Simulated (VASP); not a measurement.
# TbS (Pm-3m) in VASP: single point with PBE

Aim: the single point of TbS with PBE.

Program: VASP 6.6.1. These are calculated values, not measurements. Logs are shortened: lines on timing, memory, paths and dates and some standing lists are left out, and cuts for length are marked.

## Step 1: The cell of the first run

Symmetry: Pm-3m, No. 221, cubic system. Conventional cell: a = 3.413 Å, b = 3.413 Å, c = 3.413 Å, α = 90.00°, β = 90.00°, γ = 90.00°. Tb (site symmetry m-3m) has 8 S at 2.96 Å and 6 Tb at 3.41 Å within 3.9 Å. S (site symmetry m-3m) has 8 Tb at 2.96 Å and 6 S at 3.41 Å within 3.9 Å.

The cell was generated, and may not be a known phase.

## Step 2: Single point, PBE

File INCAR:

```
SYSTEM = TbS
  PREC = Accurate
  ENCUT = 600
  EDIFF = 1E-6
  ISMEAR = 0
  SIGMA = 0.1
  LREAL = .False.
  LASPH = .True.
  NELM = 200
  ALGO = Normal
  ISIF = 2
  LWAVE = .False.
  LCHARG = .False.
  GGA = PE
  NBANDS = 20
  GGA_COMPAT = .False.
  LMAXMIX = 6
```

File KPOINTS:

```
Automatic mesh
0
Gamma
  6 6 6
  0 0 0
```

File POSCAR:

```
TbS
1.0
    3.4131373464      0.0000000000      0.0000000000
    0.0000000000      3.4131373464      0.0000000000
    0.0000000000      0.0000000000      3.4131373464
Tb S
1 1
Direct
    0.5000000000      0.5000000000      0.5000000000
    0.0000000000      0.0000000000      0.0000000000
```

Potentials or basis: VASP PAW PBE potentials, release 64 (Tb, S).

On the command line:

```bash
$ cat potpaw_PBE.64/Tb/POTCAR potpaw_PBE.64/S/POTCAR > POTCAR
$ mpirun -np 1 vasp_std > vasp.out
```

OUTCAR:

```text
SYSTEM = TbS
   PREC = Accurate
   ENCUT = 600
   EDIFF = 1E-6
   ISMEAR = 0
   LREAL = .False.
   LASPH = .True.
   NELM = 200
   ISIF = 2
   GGA = PE

 ion  position               nearest neighbor table
   1  0.500  0.500  0.500-   2 2.96   2 2.96   2 2.96   2 2.96   2 2.96   2 2.96   2 2.96   2 2.96

   2  0.000  0.000  0.000-   1 2.96   1 2.96   1 2.96   1 2.96   1 2.96   1 2.96   1 2.96   1 2.96

  LATTYP: Found a simple cubic cell.
 ALAT       =     3.4131373464

  Lattice vectors:

 A1 = (   3.4131373464,   0.0000000000,   0.0000000000)
 A2 = (   0.0000000000,   3.4131373464,   0.0000000000)
 A3 = (   0.0000000000,   0.0000000000,   3.4131373464)

Analysis of symmetry for initial positions (statically):
=====================================================================
 Subroutine PRICEL returns:
 Original cell was already a primitive cell.

 Routine SETGRP: Setting up the symmetry group for a
 simple cubic supercell.

 Subroutine GETGRP returns: Found 48 space group operations
 (whereof 48 operations were pure point group operations)
 out of a pool of 48 trial point group operations.

The static configuration has the point symmetry O_h .

Analysis of symmetry for dynamics (positions and initial velocities):
=====================================================================
 Subroutine PRICEL returns:
 Original cell was already a primitive cell.

 Routine SETGRP: Setting up the symmetry group for a
 simple cubic supercell.

 Subroutine GETGRP returns: Found 48 space group operations
 (whereof 48 operations were pure point group operations)
 out of a pool of 48 trial point group operations.

The dynamic configuration has the point symmetry O_h .

 Subroutine INISYM returns: Found 48 space group operations
 (whereof 48 operations are pure point group operations),
 and found     1 'primitive' translations

----------------------------------------------------------------------------------------

                                     Primitive cell

  volume of cell :      39.7614

  direct lattice vectors                    reciprocal lattice vectors
     3.413137346  0.000000000  0.000000000     0.292985573  0.000000000  0.000000000
     0.000000000  3.413137346  0.000000000     0.000000000  0.292985573  0.000000000
     0.000000000  0.000000000  3.413137346     0.000000000  0.000000000  0.292985573

  length of vectors
     3.413137346  3.413137346  3.413137346     0.292985573  0.292985573  0.292985573

  position of ions in fractional coordinates (direct lattice)
     0.500000000  0.500000000  0.500000000
     0.000000000  0.000000000  0.000000000

  ion indices of the primitive-cell ions
   primitive index   ion index
                 1           1
                 2           2

----------------------------------------------------------------------------------------

 KPOINTS: Automatic mesh

Automatic generation of k-mesh.
 Grid dimensions read from file:
 generate k-points for:    6    6    6

 Generating k-lattice:

  Cartesian coordinates                     Fractional coordinates (reciprocal lattice)
     0.048830929  0.000000000  0.000000000     0.166666667  0.000000000  0.000000000
     0.000000000  0.048830929  0.000000000     0.000000000  0.166666667  0.000000000
     0.000000000  0.000000000  0.048830929     0.000000000  0.000000000  0.166666667

  Length of vectors
     0.048830929  0.048830929  0.048830929

  Shift w.r.t. Gamma in fractional coordinates (k-lattice)
     0.000000000  0.000000000  0.000000000

 Subroutine IBZKPT returns following result:
 ===========================================

 Found     20 irreducible k-points:

 Following reciprocal coordinates:
            Coordinates               Weight
  0.000000  0.000000  0.000000      1.000000
  0.166667  0.000000  0.000000      6.000000
  0.333333  0.000000  0.000000      6.000000
  0.500000  0.000000  0.000000      3.000000
  0.166667  0.166667  0.000000     12.000000
  0.333333  0.166667  0.000000     24.000000
[... 12 lines left out ...]
  0.500000  0.500000  0.333333      6.000000
  0.500000  0.500000  0.500000      1.000000
   k-points           NKPTS =     20   k-points in BZ     NKDIM =     20   number of bands    NBANDS=     20
   number of dos      NEDOS =    301   number of ions     NIONS =      2
   total plane-waves  NPLWV =  21952
   dimension x,y,z NGX =    28 NGY =   28 NGZ =   28
   dimension x,y,z NGXF=    56 NGYF=   56 NGZF=   56
   ions per type =               1   1
   NGX,Y,Z   is equivalent  to a cutoff of  13.64, 13.64, 13.64 a.u.
   NGXF,Y,Z  is equivalent  to a cutoff of  27.28, 27.28, 27.28 a.u.
 SYSTEM =  TbS
   PREC   = accura    normal or accurate (medium, high low for compatibility)
   ISTART =      0    job   : 0-new  1-cont  2-samecut
   ICHARG =      2    charge: 1-file 2-atom 10-const
   ISPIN  =      1    spin polarized calculation?
   LNONCOLLINEAR =      F non collinear calculations
   LSORBIT =      F    spin-orbit coupling
   LASPH  =      T    aspherical Exc in radial PAW
   ENCUT  =  600.0 eV  44.10 Ry    6.64 a.u.   6.82  6.82  6.82*2*pi/ulx,y,z
   NELM   =    200;   NELMIN=  2; NELMDL= -5     # of ELM steps
   EDIFF  = 0.1E-05   stopping-criterion for ELM
   LREAL  =      F    real-space projection
   EDIFFG = 0.1E-04   stopping-criterion for IOM
   NSW    =      0    number of steps for IOM
   IBRION =     -1    ionic relax: 0-MD 1-quasi-New 2-CG
   NFREE  =      0    steps in history (QN), initial steepest desc. (CG)
   ISIF   =      2    stress and relaxation
   ISYM   =      2    0-nonsym 1-usesym 2-fastsym
   POTIM  = 0.5000    time-step for ionic-motion
   TEBEG  =    0.0;   TEEND  =   0.0 temperature during run
   PSTRESS=    0.0 pullay stress
   NELECT =      25.0000    total number of electrons
   NUPDOWN=      -1.0000    fix difference up-down
   EMIN   =  10.00;   EMAX   =-10.00  energy-range for DOS
   EFERMI =   0.00;   METHOD = LEGACY
   ISMEAR =     0;   SIGMA  =   0.10  broadening in eV -4-tet -1-fermi 0-gaus
   EFERMI_NEDOS =   21; number of points for ismear=-14 and -15
   IALGO  =     38    algorithm
   IMIX   =      4    mixing-type and parameters
     AMIX     =   0.40;   BMIX     =  1.00
     AMIX_MAG =   1.60;   BMIX_MAG =  1.00
  volume/ion in A,a.u.               =      19.88       134.16
  Fermi-wavevector in a.u.,A,eV,Ry     =   1.402494  2.650330 26.762523  1.966990
  Thomas-Fermi vector in A             =   2.525250
   LORBIT       =      0    0 simple, 1 ext, 2 COOP (PROOUT), +10 PAW based schemes
   GGA     = PE    functional components
   LHFCALC =     F    Hartree Fock is set to
   AEXX    =    0.0000 exact exchange contribution
   IVDW    =     0    specifies the selected vdW correction
   LEPSILON=     F    determine dielectric tensor
   LRPA    =     F    only Hartree local field effects (RPA)
 non-spin polarized calculation
 Gauss-broadening in eV      SIGMA  =   0.10
  energy-cutoff  :      600.00
  volume of cell :       39.76
 maximum number of plane-waves:      1357
 NGX is ok and might be reduce to    28
   NGX = 13   NGY = 13   NGZ = 13

 number of electron      25.0000009 magnetization

 Free energy of the ion-electron system (eV)
  ---------------------------------------------------
  ext. energy  EPLUGINS =         0.00000000
  ---------------------------------------------------
  free energy    TOTEN  =       -11.87741279 eV

  energy without entropy =      -11.67298566  energy(sigma->0) =      -11.77519923

 E-fermi :   6.1207     XC(G=0): -11.1945

 val. band max:        6.1186237071   @ k =   0.3333   0.1667   0.0000
 cond. band min:       6.1215841784   @ k =   0.1667   0.1667   0.0000
 fundamental gap:      0.0029604714
 Fermi energy:         6.1206915012

 k-point     1 :       0.0000    0.0000    0.0000
  band No.  band energies     occupation
      1     -37.6698      2.00000
      2     -14.6362      2.00000
      3     -14.6362      2.00000
      4     -14.6362      2.00000
      5      -8.2512      2.00000
      6       3.8233      2.00000
[... 12 lines left out ...]
     19      11.3641      0.00000
     20      11.3641      0.00000

 k-point     2 :       0.1667    0.0000    0.0000
  band No.  band energies     occupation
      1     -37.6583      2.00000
      2     -14.8732      2.00000
      3     -14.6155      2.00000
      4     -14.6155      2.00000
      5      -7.9291      2.00000
      6       2.2974      2.00000
[... 12 lines left out ...]
     19      11.5228      0.00000
     20      11.5484      0.00000

 k-point     3 :       0.3333    0.0000    0.0000
  band No.  band energies     occupation
      1     -37.6354      2.00000
      2     -15.3025      2.00000
      3     -14.5737      2.00000
      4     -14.5737      2.00000
      5      -7.2457      2.00000
      6       0.3922      2.00000
[... 12 lines left out ...]
     19      12.0538      0.00000
     20      12.0729      0.00000

 k-point     4 :       0.5000    0.0000    0.0000
  band No.  band energies     occupation
      1     -37.6238      2.00000
      2     -15.4996      2.00000
      3     -14.5526      2.00000
      4     -14.5526      2.00000
      5      -6.8589      2.00000
      6      -0.4293      2.00000
[... 12 lines left out ...]
     19      12.1434      0.00000
     20      12.3198      0.00000

 k-point     5 :       0.1667    0.1667    0.0000
  band No.  band energies     occupation
      1     -37.6471      2.00000
      2     -14.8800      2.00000
      3     -14.8006      2.00000
      4     -14.5956      2.00000
      5      -7.6837      2.00000
      6       2.0608      2.00000
[... 12 lines left out ...]
     19      10.5517      0.00000
     20      12.3671      0.00000

 k-point     6 :       0.3333    0.1667    0.0000
  band No.  band energies     occupation
      1     -37.6244      2.00000
      2     -15.2551      2.00000
      3     -14.7716      2.00000
      4     -14.5555      2.00000
      5      -7.1814      2.00000
      6       0.6639      2.00000
[... 12 lines left out ...]
     19      10.3638      0.00000
     20      12.3879      0.00000

 k-point     7 :       0.5000    0.1667    0.0000
  band No.  band energies     occupation
      1     -37.6130      2.00000
      2     -15.4430      2.00000
      3     -14.7412      2.00000
      4     -14.5352      2.00000
      5      -6.9133      2.00000
      6       0.0096      2.00000
[... 12 lines left out ...]
     19      11.1701      0.00000
     20      11.5056      0.00000
[... 185 lines left out ...]
 k-point    16 :       0.5000    0.5000    0.1667
  band No.  band energies     occupation
      1     -37.5696      2.00000
      2     -15.2321      2.00000
      3     -15.2321      2.00000
      4     -14.6526      2.00000
      5      -6.9343      2.00000
      6       1.2726      2.00000
[... 12 lines left out ...]
     19      10.2934      0.00000
     20      14.1645      0.00000

 k-point    17 :       0.3333    0.3333    0.3333
  band No.  band energies     occupation
      1     -37.5700      2.00000
      2     -15.0826      2.00000
      3     -15.0237      2.00000
      4     -15.0237      2.00000
      5      -6.7803      2.00000
      6       1.1048      2.00000
[... 12 lines left out ...]
     19      12.6193      0.00000
     20      12.7218      0.00000

 k-point    18 :       0.5000    0.3333    0.3333
  band No.  band energies     occupation
      1     -37.5592      2.00000
      2     -15.2063      2.00000
      3     -15.0215      2.00000
      4     -14.9927      2.00000
      5      -6.6726      2.00000
      6       0.7604      2.00000
[... 12 lines left out ...]
     19      13.0844      0.00000
     20      13.3145      0.00000

 k-point    19 :       0.5000    0.5000    0.3333
  band No.  band energies     occupation
      1     -37.5485      2.00000
      2     -15.1653      2.00000
      3     -15.1653      2.00000
      4     -14.9766      2.00000
      5      -6.5352      2.00000
      6       0.6235      2.00000
[... 12 lines left out ...]
     19      12.5824      0.00000
     20      14.2922      0.00000

 k-point    20 :       0.5000    0.5000    0.5000
  band No.  band energies     occupation
      1     -37.5379      2.00000
      2     -15.1312      2.00000
      3     -15.1312      2.00000
      4     -15.1312      2.00000
      5      -6.2972      2.00000
      6       0.3325      2.00000
[... 12 lines left out ...]
     19      13.4603      0.00000
     20      13.4603      0.00000

------------------------ aborting loop because EDIFF is reached ----------------------------------------

  FORCE on cell =-STRESS in cart. coord.  units (eV):
  Direction    XX          YY          ZZ          XY          YZ          ZX
  --------------------------------------------------------------------------------------
  -------------------------------------------------------------------------------------
  Total        0.4365196      0.4365196      0.4365196     -0.0000000     -0.0000000     -0.0000000
  in kB       17.5894825     17.5894825     17.5894825     -0.0000000     -0.0000000     -0.0000000
  external PRESSURE =      17.5894825 kB  Pullay stress =       0.0000000 kB

 VOLUME and BASIS-vectors are now :
 -----------------------------------------------------------------------------
  energy-cutoff  :      600.00
  volume of cell :       39.76
      direct lattice vectors                 reciprocal lattice vectors
     3.413137346  0.000000000  0.000000000     0.292985573  0.000000000  0.000000000
     0.000000000  3.413137346  0.000000000     0.000000000  0.292985573  0.000000000
     0.000000000  0.000000000  3.413137346     0.000000000  0.000000000  0.292985573

 POSITION                                       TOTAL-FORCE (eV/Angst)
 -----------------------------------------------------------------------------------
      1.70657      1.70657      1.70657         0.000000      0.000000      0.000000
      0.00000      0.00000      0.00000         0.000000      0.000000      0.000000
 -----------------------------------------------------------------------------------
    total drift:                                0.000000      0.000000      0.000000

  FREE ENERGIE OF THE ION-ELECTRON SYSTEM (eV)
  ---------------------------------------------------
  free  energy   TOTEN  =       -11.8774127948 eV

  energy  without entropy=      -11.6729856600  energy(sigma->0) =      -11.77519923
```

It took 50 s on 1 thread of Intel Xeon (Emerald Rapids), shared host; peak memory 0.17 GiB.

Results:

- Free energy: -11.8774 eV
- Pressure: 1.8 GPa
- Band gap on the k mesh: zero (an odd number of electrons rules out a gap without spin polarisation)

Caveat: spin-orbit coupling is left out, which moves the levels of the heavy elements; an odd number of electrons without spin polarisation forces a metal; a magnetic or distorted state may lie lower; the run has no spin polarisation; semilocal functionals describe open f shells poorly, which spoils levels, moments and volumes.
